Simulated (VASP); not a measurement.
OSZICAR of a VASP run on CsBr (CsCl type):

OSZICAR:
```
       N       E                     dE             d eps       ncg     rms          rms(c)
DAV:   1     0.949542988094E+02    0.94954E+02   -0.65238E+03   480   0.111E+03
DAV:   2     0.332997324221E+00   -0.94621E+02   -0.89060E+02   748   0.181E+02
DAV:   3    -0.621048413289E+01   -0.65435E+01   -0.65271E+01   600   0.548E+01
DAV:   4    -0.626906990860E+01   -0.58586E-01   -0.58573E-01   548   0.624E+00
DAV:   5    -0.626953820096E+01   -0.46829E-03   -0.46825E-03   600   0.544E-01    0.180E+00
DAV:   6    -0.604000050531E+01    0.22954E+00   -0.35027E-01   536   0.308E+00    0.110E+00
DAV:   7    -0.600286561513E+01    0.37135E-01   -0.18108E-01   600   0.224E+00    0.582E-01
DAV:   8    -0.600560217898E+01   -0.27366E-02   -0.11258E-02   540   0.768E-01    0.906E-02
DAV:   9    -0.600595152874E+01   -0.34935E-03   -0.20322E-03   572   0.289E-01    0.755E-02
DAV:  10    -0.600601373262E+01   -0.62204E-04   -0.13092E-04   556   0.969E-02    0.139E-02
DAV:  11    -0.600601971888E+01   -0.59863E-05   -0.34385E-05   576   0.390E-02    0.443E-03
DAV:  12    -0.600601956289E+01    0.15599E-06   -0.55422E-06   580   0.158E-02
   1 F= -.65366763E+01 E0= -.65366763E+01  d E =-.653668E+01
       N       E                     dE             d eps       ncg     rms          rms(c)
DAV:   1    -0.614946816567E+01   -0.14345E+00   -0.24525E+00   480   0.990E+00    0.163E+00
DAV:   2    -0.604491428425E+01    0.10455E+00   -0.15423E-01   496   0.231E+00    0.661E-01
DAV:   3    -0.602062090010E+01    0.24293E-01   -0.74657E-02   480   0.161E+00    0.259E-01
DAV:   4    -0.601999304675E+01    0.62785E-03   -0.24981E-03   508   0.324E-01    0.794E-02
DAV:   5    -0.601997699645E+01    0.16050E-04   -0.18600E-04   552   0.908E-02    0.423E-02
DAV:   6    -0.601997945963E+01   -0.24632E-05   -0.14925E-05   544   0.319E-02    0.980E-03
DAV:   7    -0.601997902772E+01    0.43191E-06   -0.16442E-06   488   0.720E-03
   2 F= -.65506450E+01 E0= -.65506450E+01  d E =-.139686E-01
       N       E                     dE             d eps       ncg     rms          rms(c)
DAV:   1    -0.611956131421E+01   -0.99582E-01   -0.18071E+00   480   0.848E+00    0.140E+00
DAV:   2    -0.604211343331E+01    0.77448E-01   -0.11568E-01   496   0.199E+00    0.564E-01
DAV:   3    -0.602439786063E+01    0.17716E-01   -0.54439E-02   480   0.137E+00    0.220E-01
DAV:   4    -0.602390626635E+01    0.49159E-03   -0.19055E-03   504   0.281E-01    0.673E-02
DAV:   5    -0.602389467786E+01    0.11588E-04   -0.14122E-04   520   0.777E-02    0.363E-02
DAV:   6    -0.602389569208E+01   -0.10142E-05   -0.10921E-05   548   0.274E-02    0.819E-03
DAV:   7    -0.602389537436E+01    0.31772E-06   -0.14393E-06   444   0.643E-03
   3 F= -.65544923E+01 E0= -.65544923E+01  d E =-.178159E-01
```

Which electronic solver shows in the log?

It is blocked Davidson (ALGO = Normal, or the opening steps of other solvers). The INCAR had ALGO = Normal.

Can the final energy be trusted as converged?

Self-consistency was reached. It stopped with EDIFF = 1E-6, NELM = 100, NSW = 60 and EDIFFG = -0.01 after 3 ionic steps (PBE GGA with D3 dispersion (zero damping), plane waves, VASP's PBE PAW potentials (set 64)). Energy and stress use the plane-wave basis of the starting cell.

The compound is CsBr in the CsCl type structure. This run relaxes it. Symmetry was kept, so distortions that lower it aren't found.
